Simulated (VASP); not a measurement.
All values below come from PBEsol GGA, VASP's PBE PAW potentials (set 64) (plane waves; VASP).

The input files of a VASP run:

### INCAR
```
SYSTEM  =  LaWN3
PREC  =  Accurate; ENCUT  =  520; LREAL  =  .False.
LASPH  =  .True.
EDIFF  =  1E-7; NELM  =  100; ALGO  =  Normal
LMAXMIX  =  6
ISMEAR  =  0; SIGMA  =  0.01
GGA  =  PS
ISIF  =  2
LWAVE  =  .False.; LCHARG  =  .False.
DIPOL  =  0.123 0.137 0.151
LCALCPOL  =  .True.
```

### POSCAR
```
LaWN3
1
    2.8262969320     1.6317628681     4.5774309833
   -2.8262969320     1.6317628681     4.5774309833
   -0.0000000000    -3.2635267163     4.5774309785
La W N
2 2 6
Direct
  0.5397052155   0.5397052155   0.5397052155
  0.0397052155   0.0397052155   0.0397052155
  0.7890051441   0.7890051441   0.7890051441
  0.2890051441   0.2890051441   0.2890051441
  0.9978916423   0.1020034782   0.5530845200
  0.5530845200   0.9978916423   0.1020034782
  0.1020034782   0.5530845200   0.9978916423
  0.0530845200   0.6020034782   0.4978916423
  0.6020034782   0.4978916423   0.0530845200
  0.4978916423   0.0530845200   0.6020034782
```

**KPOINTS**
```
K-points
0
G
  6 6 6
0 0 0
```

POTCAR, in this order: La W_sv N (PBE.64 set). Program: vasp_std.

Output

**OUTCAR**
```
 ion  position               nearest neighbor table
   1  0.540  0.540  0.540-   6 2.54   7 2.54   5 2.54  10 2.70   8 2.70   9 2.70   3 3.42   4 3.44
                             4 3.46   4 3.46   4 3.46   3 3.46   3 3.46   3 3.46
   2  0.040  0.040  0.040-  10 2.54   8 2.54   9 2.54   6 2.70   7 2.70   5 2.70   4 3.42   3 3.44
                             3 3.46   3 3.46   3 3.46   4 3.46   4 3.46   4 3.46
   3  0.789  0.789  0.789-   9 1.93   8 1.93  10 1.93   5 2.10   6 2.10   7 2.10   1 3.42   2 3.44
                             2 3.46   2 3.46   2 3.46   1 3.46   1 3.46   1 3.46
   4  0.289  0.289  0.289-   5 1.93   7 1.93   6 1.93   9 2.10  10 2.10   8 2.10   2 3.42   1 3.44
                             1 3.46   1 3.46   1 3.46   2 3.46   2 3.46   2 3.46
   5  0.998  0.102  0.553-   4 1.93   3 2.10   1 2.54   2 2.70
   6  0.553  0.998  0.102-   4 1.93   3 2.10   1 2.54   2 2.70
   7  0.102  0.553  0.998-   4 1.93   3 2.10   1 2.54   2 2.70
   8  0.053  0.602  0.498-   3 1.93   4 2.10   2 2.54   1 2.70
   9  0.602  0.498  0.053-   3 1.93   4 2.10   2 2.54   1 2.70
  10  0.498  0.053  0.602-   3 1.93   4 2.10   2 2.54   1 2.70
  LATTYP: Found a trigonal (rhomboedric) cell.
 ALAT       =     5.6216971470
 COS(alpha) =     0.4944889203
 Subroutine PRICEL returns:
 Original cell was already a primitive cell.
 Subroutine GETGRP returns: Found  6 space group operations
The static configuration has the point symmetry C_3 .
 The point group associated with its full space group is C_3v.
The dynamic configuration has the point symmetry C_3 .
 Subroutine INISYM returns: Found  6 space group operations
 Subroutine IBZKPT returns following result:
 Found     32 irreducible k-points:

 Following reciprocal coordinates:
            Coordinates               Weight
  0.000000  0.000000  0.000000      1.000000
  0.166667 -0.000000  0.000000      6.000000
  0.333333 -0.000000 -0.000000      6.000000
  0.500000  0.000000  0.000000      3.000000
  0.166667  0.166667 -0.000000      6.000000
  0.333333  0.166667  0.000000     12.000000
  0.500000  0.166667 -0.000000     12.000000
 -0.333333  0.166667  0.000000     12.000000
 -0.166667  0.166667  0.000000      6.000000
  0.333333  0.333333 -0.000000      6.000000
...
```

OSZICAR:
```
       N       E                     dE             d eps       ncg     rms          rms(c)
DAV:   1     0.977316650110E+03    0.97732E+03   -0.36092E+04  3648   0.249E+03
DAV:   2     0.141005653451E+03   -0.83631E+03   -0.77483E+03  3360   0.553E+02
DAV:   3    -0.685897671298E+02   -0.20960E+03   -0.20276E+03  4440   0.227E+02
DAV:   4    -0.115185684077E+03   -0.46596E+02   -0.45124E+02  5544   0.931E+01
DAV:   5    -0.118897128089E+03   -0.37114E+01   -0.36564E+01  5488   0.247E+01    0.625E+01
DAV:   6    -0.101103637014E+03    0.17793E+02   -0.12853E+02  4120   0.525E+01    0.167E+01
DAV:   7    -0.101305040626E+03   -0.20140E+00   -0.20143E+01  5024   0.361E+01    0.124E+01
DAV:   8    -0.101261353302E+03    0.43687E-01   -0.17683E+00  5072   0.946E+00    0.113E+00
DAV:   9    -0.101240757094E+03    0.20596E-01   -0.21140E-01  5760   0.333E+00    0.491E-01
DAV:  10    -0.101240187517E+03    0.56958E-03   -0.47226E-02  5376   0.125E+00    0.209E-01
DAV:  11    -0.101240197651E+03   -0.10134E-04   -0.53275E-03  5712   0.470E-01    0.121E-01
DAV:  12    -0.101240252319E+03   -0.54668E-04   -0.38986E-04  5576   0.130E-01    0.371E-02
DAV:  13    -0.101240223817E+03    0.28502E-04   -0.17533E-04  5608   0.815E-02    0.778E-03
DAV:  14    -0.101240225404E+03   -0.15862E-05   -0.19128E-05  5560   0.233E-02    0.760E-03
DAV:  15    -0.101240225394E+03    0.98498E-08   -0.20208E-06  5352   0.936E-03    0.345E-03
DAV:  16    -0.101240225393E+03    0.31378E-09   -0.34801E-07  3272   0.390E-03
   1 F= -.10124023E+03 E0= -.10124023E+03  d E =-.434022E-76
```

File OUTCAR:
```
------------------------ aborting loop because EDIFF is reached ----------------------------------------
  FORCE on cell =-STRESS in cart. coord.  units (eV):
  Direction    XX          YY          ZZ          XY          YZ          ZX
  --------------------------------------------------------------------------------------
  Total       -1.2807600     -1.2807598     -2.0104459      0.0000000      0.0000001      0.0000000
  in kB      -16.2005720    -16.2005700    -25.4305060      0.0000000      0.0000018      0.0000000
  external PRESSURE =     -19.2772160 kB  Pullay stress =       0.0000000 kB
  volume of cell :      126.66
      direct lattice vectors                 reciprocal lattice vectors
     2.826296932  1.631762868  4.577430983     0.176909933  0.102139003  0.072821058
    -2.826296932  1.631762868  4.577430983    -0.176909933  0.102139003  0.072821058
     0.000000000 -3.263526716  4.577430978     0.000000000 -0.204278007  0.072821036
 POSITION                                       TOTAL-FORCE (eV/Angst)
 -----------------------------------------------------------------------------------
      0.00000     -0.00000      7.41139        -0.000000      0.000000     -0.042059
      0.00000     -0.00000      0.54524        -0.000000      0.000000     -0.042059
      0.00000     -0.00000     10.83485        -0.000000      0.000000     -0.606466
      0.00000     -0.00000      3.96870        -0.000000      0.000000     -0.606466
      2.53205     -0.01024      7.56640         0.007937      0.112119      0.216175
     -1.25716      2.19793      7.56640        -0.101066     -0.049185      0.216175
     -1.27489     -2.18770      7.56640         0.093129     -0.062933      0.216175
     -1.55141     -0.55593      5.27768        -0.093129     -0.062933      0.216175
      0.29425      1.62153      5.27768        -0.007937      0.112119      0.216175
      1.25716     -1.06559      5.27768         0.101066     -0.049185      0.216175
 -----------------------------------------------------------------------------------
    total drift:                               -0.000000     -0.000006     -0.000146
  FREE ENERGIE OF THE ION-ELECTRON SYSTEM (eV)
  ---------------------------------------------------
  free  energy   TOTEN  =      -101.2402253934 eV

  energy  without entropy=     -101.2402253934  energy(sigma->0) =     -101.24022539

            Ionic dipole moment: p[ion]=(     3.16545     5.48272    76.01449 ) |e| Angst

 Total electronic dipole moment: p[elc]=(     0.00000    -0.00000     1.57478 ) |e| Angst
```
(Selected blocks of OUTCAR.)

### OUTCAR
```
 val. band max:        8.7381139453   @ k =   0.5000   0.5000   0.0000

 cond. band min:       9.2812765584   @ k =   0.0000   0.0000   0.0000


 Fermi energy:         8.8671011251

 k-point     1 :       0.0000    0.0000    0.0000
  band No.  band energies     occupation
      1     -65.8291      2.00000
      2     -65.8279      2.00000
      3     -30.1048      2.00000
      4     -30.1048      2.00000
      5     -30.0926      2.00000
      6     -30.0781      2.00000
      7     -30.0781      2.00000
      8     -30.0668      2.00000
      9     -22.4522      2.00000
     10     -22.3160      2.00000
     11      -7.0018      2.00000
     12      -7.0018      2.00000
     13      -6.7224      2.00000
     14      -6.4347      2.00000
     15      -6.3295      2.00000
     16      -6.3295      2.00000
     17      -5.9894      2.00000
     18      -4.5545      2.00000
     19      -4.5545      2.00000
     20      -3.8931      2.00000
     21      -3.8093      2.00000
     22      -3.8093      2.00000
     23       2.3034      2.00000
     24       3.0130      2.00000
     25       3.0130      2.00000
     26       4.2333      2.00000
     27       4.2333      2.00000
     28       4.3612      2.00000
     29       5.8639      2.00000
     30       5.8639      2.00000
     31       5.9034      2.00000
     32       6.8635      2.00000
     33       6.8635      2.00000
     34       7.1539      2.00000
     35       7.2263      2.00000
     36       7.7871      2.00000
     37       7.7871      2.00000
     38       8.3504      2.00000
     39       8.3504      2.00000
     40       8.5136      2.00000
     41       9.2813      0.00000
     42       9.2813      0.00000
     43       9.9681      0.00000
     44      11.8261      0.00000
     45      11.8261      0.00000
     46      12.1202      0.00000
     47      12.2277      0.00000
     48      12.2277      0.00000

 k-point     2 :       0.1667   -0.0000    0.0000
  band No.  band energies     occupation
...
```

Unless said otherwise, spin-orbit coupling is left out, though it shifts the bands of the heavy elements here.

The structure comes from a computed database's LaWN3 entry (R3c); how it stands against other phases isn't given here. It was relaxed first.
